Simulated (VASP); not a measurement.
Calculation: PBEsol GGA, VASP's PBE PAW potentials (set 64) (plane waves; VASP).

VASP input:

File KPOINTS:
```
k-points along high-symmetry lines
8
Line-mode
Reciprocal
  0.000000   0.000000   0.000000 ! GAMMA
  0.500000  -0.500000   0.000000 ! Y

  0.500000  -0.500000   0.000000 ! Y
  0.634025  -0.365975   0.000000 ! C_0

  0.365975   0.365975   0.000000 ! SIGMA_0
  0.000000   0.000000   0.000000 ! GAMMA

  0.000000   0.000000   0.000000 ! GAMMA
  0.000000   0.000000  -0.500000 ! Z

  0.000000   0.000000  -0.500000 ! Z
  0.365975   0.365975  -0.500000 ! A_0

  0.634025  -0.365975  -0.500000 ! E_0
  0.500000  -0.500000  -0.500000 ! T

  0.500000  -0.500000  -0.500000 ! T
  0.500000  -0.500000   0.000000 ! Y

  0.000000   0.000000   0.000000 ! GAMMA
  0.500000   0.000000   0.000000 ! S

  0.500000   0.000000   0.000000 ! S
  0.500000   0.000000  -0.500000 ! R

  0.500000   0.000000  -0.500000 ! R
  0.000000   0.000000  -0.500000 ! Z

  0.000000   0.000000  -0.500000 ! Z
  0.500000  -0.500000  -0.500000 ! T
```

INCAR:
```
ALGO = Normal
EDIFF = 1E-7
ENCUT = 400
GGA = PS
ICHARG = 11
ISMEAR = 0
LASPH = .TRUE.
LCHARG = .FALSE.
LMAXMIX = 6
LORBIT = 11
LREAL = .FALSE.
LWAVE = .FALSE.
NELM = 100
PREC = Accurate
SIGMA = 0.05
SYSTEM = HgBr2
```

POSCAR:
```
HgBr2
1.0
  2.2101024937  -3.4382969181   0.0000000000
  2.2101024937   3.4382969181   0.0000000000
  0.0000000000   0.0000000000  12.6797482157
Hg Br
2 4
Cart
  2.2101024937  -0.9791919260  10.5593232412
  2.2101024937   0.9791919260   4.2194491334
  2.2101024937  -0.9210375058   5.8472974622
  2.2101024937   0.9210375058  12.1871715701
  2.2101024937  -2.9034610084   8.9528757280
  2.2101024937   2.9034610084   2.6130016201
```

POTCAR, in this order: Hg Br (PBE.64 set). Program: vasp_std. Read from the step before: CHGCAR.

What VASP printed:

OUTCAR:
```
 ion  position               nearest neighbor table
   1  0.642  0.358  0.833-   4 2.50   5 2.51   5 3.12   5 3.12   4 3.15   4 3.15
   2  0.358  0.642  0.333-   3 2.50   6 2.51   6 3.12   6 3.12   3 3.15   3 3.15
   3  0.634  0.366  0.461-   2 2.50   2 3.15   2 3.15
   4  0.366  0.634  0.961-   1 2.50   1 3.15   1 3.15
   5  0.922  0.078  0.706-   1 2.51   1 3.12   1 3.12
   6  0.078  0.922  0.206-   2 2.51   2 3.12   2 3.12
  LATTYP: Found a base centered orthorhombic cell.
 ALAT       =     4.4202049874
 B/A-ratio  =     1.5557183108
 C/A-ratio  =     2.8685882786
 Subroutine PRICEL returns:
 Original cell was already a primitive cell.
 Subroutine GETGRP returns: Found  4 space group operations
The static configuration has the point symmetry C_1h.
 The point group associated with its full space group is C_2v.
The dynamic configuration has the point symmetry C_1h.
 Subroutine INISYM returns: Found  4 space group operations
   k-points           NKPTS =     88   k-points in BZ     NKDIM =     88   number of bands    NBANDS=     31
   number of dos      NEDOS =    301   number of ions     NIONS =      6
   total plane-waves  NPLWV =  65856
   dimension x,y,z NGX =    28 NGY =   28 NGZ =   84
   dimension x,y,z NGXF=    56 NGYF=   56 NGZF=  168
   ions per type =               2   4
   PREC   = accura    normal or accurate (medium, high low for compatibility)
   ISTART =      0    job   : 0-new  1-cont  2-samecut
   ICHARG =     11    charge: 1-file 2-atom 10-const
   ISPIN  =      1    spin polarized calculation?
   LNONCOLLINEAR =      F non collinear calculations
   LSORBIT =      F    spin-orbit coupling
   INIWAV =      1    electr: 0-lowe 1-rand  2-diag
   ENCUT  =  400.0 eV  29.40 Ry    5.42 a.u.   6.67  6.67 20.68*2*pi/ulx,y,z
   NELM   =    100;   NELMIN=  2; NELMDL= -5     # of ELM steps
   EDIFF  = 0.1E-06   stopping-criterion for ELM
   LREAL  =      F    real-space projection
   NLSPLINE    = F    spline interpolate recip. space projectors
   LMAXMIX     =    6 max onsite mixed and CHGCAR
   VOSKOWN=      0    Vosko Wilk Nusair interpolation
   EDIFFG = 0.1E-05   stopping-criterion for IOM
   NSW    =      0    number of steps for IOM
   NBLOCK =      1;   KBLOCK =      1    inner block; outer block
   IBRION =     -1    ionic relax: 0-MD 1-quasi-New 2-CG
   NFREE  =      0    steps in history (QN), initial steepest desc. (CG)
   ISIF   =      2    stress and relaxation
   ISYM   =      2    0-nonsym 1-usesym 2-fastsym
   TEIN   =    0.0    initial temperature
   TEBEG  =    0.0;   TEEND  =   0.0 temperature during run
   SMASS  =  -3.00    Nose mass-parameter (am)
   PSTRESS=    0.0 pullay stress
   NELECT =      52.0000    total number of electrons
   EFERMI =   0.00;   METHOD = LEGACY
   ISMEAR =     0;   SIGMA  =   0.05  broadening in eV -4-tet -1-fermi 0-gaus
   IALGO  =     38    algorithm
   LDIAG  =      T    sub-space diagonalisation (order eigenvalues)
   IMIX   =      4    mixing-type and parameters
     AMIX     =   0.40;   BMIX     =  1.00
     AMIX_MAG =   1.60;   BMIX_MAG =  1.00
     AMIN     =   0.10
   GGA     = PS    functional components
   VOSKOWN =     0    Vosko Wilk Nusair interpolation
   LHFCALC =     F    Hartree Fock is set to
   LHFONE  =     F    Hartree Fock one center treatment
   AEXX    =    0.0000 exact exchange contribution
   IVDW    =     0    specifies the selected vdW correction
   LEPSILON=     F    determine dielectric tensor
   LRPA    =     F    only Hartree local field effects (RPA)
  energy-cutoff  :      400.00
  volume of cell :      192.71
      direct lattice vectors                 reciprocal lattice vectors
     2.210102494 -3.438296918  0.000000000     0.226233852 -0.145420832  0.000000000
     2.210102494  3.438296918  0.000000000     0.226233852  0.145420832  0.000000000
     0.000000000  0.000000000 12.679748216     0.000000000  0.000000000  0.078865919
 k-point     1 :   0.0000 0.0000 0.0000  plane waves:    3481
 k-point     2 :   0.0714-0.0714 0.0000  plane waves:    3489
 k-point     3 :   0.1429-0.1429 0.0000  plane waves:    3501
...
```

**OSZICAR**
```
       N       E                     dE             d eps       ncg     rms          rms(c)
DAV:   1     0.348078349268E+03    0.34808E+03   -0.20626E+04  5456   0.119E+03
DAV:   2     0.145209941652E+02   -0.33356E+03   -0.32651E+03  6676   0.295E+02
DAV:   3    -0.987387261082E+01   -0.24395E+02   -0.24270E+02  6359   0.786E+01
DAV:   4    -0.101611438368E+02   -0.28727E+00   -0.28689E+00  5955   0.915E+00
DAV:   5    -0.101651192426E+02   -0.39754E-02   -0.39741E-02  6501   0.989E-01
DAV:   6    -0.101652240672E+02   -0.10482E-03   -0.10482E-03  6149   0.142E-01
DAV:   7    -0.101652277135E+02   -0.36463E-05   -0.36456E-05  6576   0.221E-02
DAV:   8    -0.101652278712E+02   -0.15773E-06   -0.15768E-06  4854   0.394E-03
DAV:   9    -0.101652278803E+02   -0.90486E-08   -0.90525E-08  4700   0.985E-04
   1 F= -.10165228E+02 E0= -.10165228E+02  d E =-.186902E-14
```

File OUTCAR:
```
 val. band max:       -0.5794394164   @ k =   0.3660   0.3660   0.0000

 cond. band min:       1.5220545923   @ k =   0.0000   0.0000   0.0000



 k-point     1 :       0.0000    0.0000    0.0000
  band No.  band energies     occupation
      1     -14.6445      2.00000
      2     -14.4949      2.00000
      3     -14.1925      2.00000
      4     -14.0108      2.00000
      5      -6.8337      2.00000
      6      -6.7550      2.00000
      7      -6.2753      2.00000
      8      -6.2242      2.00000
      9      -6.2215      2.00000
     10      -6.2203      2.00000
     11      -5.7370      2.00000
     12      -5.7367      2.00000
     13      -5.6439      2.00000
     14      -5.6394      2.00000
     15      -4.1820      2.00000
     16      -3.8700      2.00000
     17      -2.5534      2.00000
     18      -2.0273      2.00000
     19      -1.4673      2.00000
     20      -1.1858      2.00000
     21      -1.1192      2.00000
     22      -0.9690      2.00000
     23      -0.9569      2.00000
     24      -0.8921      2.00000
     25      -0.6361      2.00000
     26      -0.6260      2.00000
     27       1.5221      0.00000
     28       2.6443      0.00000
     29       4.2436      0.00000
     30       4.2908      0.00000
     31       6.0679      0.00000

 k-point     2 :       0.0714   -0.0714    0.0000
  band No.  band energies     occupation
      1     -14.6238      2.00000
      2     -14.4769      2.00000
      3     -14.1889      2.00000
      4     -14.0122      2.00000
      5      -6.8242      2.00000
      6      -6.7426      2.00000
      7      -6.2549      2.00000
      8      -6.2052      2.00000
      9      -6.2017      2.00000
     10      -6.2001      2.00000
     11      -5.7479      2.00000
     12      -5.7464      2.00000
     13      -5.6530      2.00000
     14      -5.6484      2.00000
     15      -4.1942      2.00000
     16      -3.9314      2.00000
     17      -2.5510      2.00000
     18      -2.0826      2.00000
...
```

The density is held fixed in this step, so its total energy and stress have no physical meaning. Unless said otherwise, spin-orbit coupling is left out, though it shifts the bands of the heavy elements here.

The compound is HgBr2 in the sg36 structure. It was relaxed first.
